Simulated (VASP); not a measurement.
Given:

```
K2S
1.0
    0.00000     3.77758     3.77758
    3.77758     0.00000     3.77758
    3.77758     3.77758     0.00000
K S
2 1
Direct
  0.25000   0.25000   0.25000
  0.75000   0.75000   0.75000
  0.00000   0.00000   0.00000
```

Calculation: r2SCAN meta-GGA, VASP's PBE PAW potentials (set 64) (plane waves; VASP). Run with 520 eV cut-off, 5×5×5 Γ-centred mesh, Gaussian smearing of 0.050 eV, potentials K_sv S.

Question: Give the stress tensor in GPa (positive for a compressed cell).

Answer: 
```
-1.06   0.00   0.00
 0.00  -1.06   0.00
 0.00   0.00  -1.06
```
The pressure is its mean diagonal, -1.06 GPa.

The compound is K2S in the antifluorite structure. This cell is one point of a volume scan, at 1.06 of the reference volume.
